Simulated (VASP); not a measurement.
Consider the following.

```
CELL_PARAMETERS angstrom
     10.93707     0.00000     0.00000
      0.00000    10.93707     0.00000
      0.00000     0.00000    10.93707
ATOMIC_POSITIONS crystal
  Si 0.50000 0.00000 0.00000
  Si 0.62500 0.12500 0.12500
  Si 0.75000 0.25000 0.00000
  Si 0.87500 0.37500 0.12500
  Si 0.75000 0.00000 0.25000
  Si 0.87500 0.12500 0.37500
  Si 0.00000 0.00000 0.00000
  Si 0.12500 0.12500 0.12500
  Si 0.25000 0.25000 0.00000
  Si 0.37500 0.37500 0.12500
  Si 0.50000 0.50000 0.00000
  Si 0.62500 0.62500 0.12500
  Si 0.75000 0.75000 0.00000
  Si 0.87500 0.87500 0.12500
  Si 0.25000 0.00000 0.25000
  Si 0.37500 0.12500 0.37500
  Si 0.50000 0.25000 0.25000
  Si 0.62057 0.37168 0.37634
  Si 0.75000 0.50000 0.25000
  Si 0.87500 0.62500 0.37500
  Si 0.50000 0.00000 0.50000
  Si 0.62500 0.12500 0.62500
  Si 0.75000 0.25000 0.50000
  Si 0.87500 0.37500 0.62500
  Si 0.75000 0.00000 0.75000
  Si 0.87500 0.12500 0.87500
  Si 0.00000 0.50000 0.00000
  Si 0.12500 0.62500 0.12500
  Si 0.25000 0.75000 0.00000
  Si 0.37500 0.87500 0.12500
  Si 0.00000 0.25000 0.25000
  Si 0.12500 0.37500 0.37500
  Si 0.25000 0.50000 0.25000
  Si 0.37072 0.62222 0.37282
  Si 0.50000 0.75000 0.25000
  Si 0.62500 0.87500 0.37500
  Si 0.00000 0.00000 0.50000
  Si 0.12500 0.12500 0.62500
  Si 0.25000 0.25000 0.50000
  Si 0.37826 0.37049 0.62154
  Si 0.62763 0.62226 0.62447
  Si 0.75000 0.75000 0.50000
  Si 0.87500 0.87500 0.62500
  Si 0.25000 0.00000 0.75000
  Si 0.37500 0.12500 0.87500
  Si 0.50000 0.25000 0.75000
  Si 0.62500 0.37500 0.87500
  Si 0.75000 0.50000 0.75000
  Si 0.87500 0.62500 0.87500
  Si 0.00000 0.75000 0.25000
  Si 0.12500 0.87500 0.37500
  Si 0.00000 0.50000 0.50000
  Si 0.12500 0.62500 0.62500
  Si 0.25000 0.75000 0.50000
  Si 0.37500 0.87500 0.62500
  Si 0.00000 0.25000 0.75000
  Si 0.12500 0.37500 0.87500
  Si 0.25000 0.50000 0.75000
  Si 0.37500 0.62500 0.87500
  Si 0.50000 0.75000 0.75000
  Si 0.62500 0.87500 0.87500
  Si 0.00000 0.75000 0.75000
  Si 0.12500 0.87500 0.87500
  B  0.49807 0.50037 0.49645
```
Cell charge -2.

Method: PBE GGA, VASP's PBE PAW potentials (set 64) (plane waves; VASP 6.6.1). Settings: PREC = Normal, LREAL = Auto, ISYM = 0, NELECT = 257.0, EDIFF = 1E-5, 400 eV cut-off, 1×1×1 Γ-centred mesh, Gaussian smearing of 0.050 eV, potentials Si B. Starting moments (MAGMOM): 64*0.0156. The cell's moment is fixed (NUPDOWN = 1).

The cell is charged, with a uniform compensating background. The supercell is sampled at Γ alone, which is coarse: total energies, pressure and levels can be off, energies of defects by several tenths of an eV.

The ions are relaxed. Which structure does the run end with?

```
CELL_PARAMETERS angstrom
     10.93707     0.00000     0.00000
      0.00000    10.93707     0.00000
      0.00000     0.00000    10.93707
ATOMIC_POSITIONS crystal
  Si 0.49997 0.99971 0.99971
  Si 0.62416 0.12635 0.12630
  Si 0.74965 0.25025 0.00010
  Si 0.87346 0.37556 0.12642
  Si 0.74955 0.99993 0.25032
  Si 0.87320 0.12658 0.37580
  Si 0.99999 0.99998 0.99999
  Si 0.12464 0.12478 0.12464
  Si 0.25025 0.25021 0.99968
  Si 0.37517 0.37498 0.12542
  Si 0.49997 0.50001 0.99987
  Si 0.62465 0.62472 0.12576
  Si 0.74968 0.74960 0.99991
  Si 0.87534 0.87517 0.12460
  Si 0.25017 0.99955 0.25017
  Si 0.37512 0.12539 0.37510
  Si 0.50101 0.25404 0.25416
  Si 0.61033 0.38877 0.38907
  Si 0.74534 0.49843 0.25445
  Si 0.87412 0.62461 0.37518
  Si 0.49999 0.99980 0.49999
  Si 0.62480 0.12556 0.62475
  Si 0.74531 0.25439 0.49873
  Si 0.87428 0.37497 0.62459
  Si 0.74979 0.99962 0.74972
  Si 0.87535 0.12480 0.87533
  Si 0.99982 0.49993 0.99967
  Si 0.12633 0.62424 0.12618
  Si 0.25033 0.74952 0.99990
  Si 0.37578 0.87311 0.12633
  Si 0.99970 0.25016 0.25029
  Si 0.12546 0.37493 0.37521
  Si 0.25406 0.50095 0.25409
  Si 0.38890 0.61049 0.38901
  Si 0.49851 0.74529 0.25442
  Si 0.62458 0.87386 0.37527
  Si 0.99975 0.99990 0.49992
  Si 0.12650 0.12641 0.62411
  Si 0.25434 0.25415 0.50102
  Si 0.38935 0.38873 0.61028
  Si 0.61060 0.61040 0.61024
  Si 0.74549 0.74533 0.50120
  Si 0.87350 0.87307 0.62411
  Si 0.25038 0.99989 0.74957
  Si 0.37582 0.12652 0.87329
  Si 0.49884 0.25428 0.74544
  Si 0.62466 0.37505 0.87424
  Si 0.74547 0.50107 0.74539
  Si 0.87329 0.62422 0.87335
  Si 0.00002 0.74952 0.25023
  Si 0.12634 0.87316 0.37582
  Si 0.99995 0.49995 0.49999
  Si 0.12584 0.62462 0.62472
  Si 0.25436 0.74535 0.49863
  Si 0.37535 0.87380 0.62460
  Si 0.00015 0.25021 0.74959
  Si 0.12653 0.37561 0.87327
  Si 0.25467 0.49835 0.74525
  Si 0.37533 0.62466 0.87396
  Si 0.50146 0.74515 0.74526
  Si 0.62418 0.87300 0.87335
  Si 0.99995 0.74953 0.74970
  Si 0.12465 0.87516 0.87537
  B  0.49971 0.49966 0.49959
```
Cell charge -2. The cell ends with 1.00 μB, on the first 30 sites 0.00 0.00 0.00 0.00 0.00 0.00 0.00 0.00 0.00 0.00 0.00 0.00 0.00 0.00 0.00 0.00 0.00 0.00 0.01 0.00 0.00 0.00 0.00 0.00 0.00 0.00 0.00 0.00 0.00 0.00 μB.

How much energy does the relaxation gain?

The energy (σ→0) changes by -22.2 meV/atom, in 10 ionic steps.

The cell is a supercell with a defect, built from Si (diamond): B_Si, charge -2. Boron is a single acceptor, filled at charge -1. The second extra electron sits in silicon's conduction band, spread over the cell, which is why the sites show almost no moment. So this is no localised charge state of the defect.
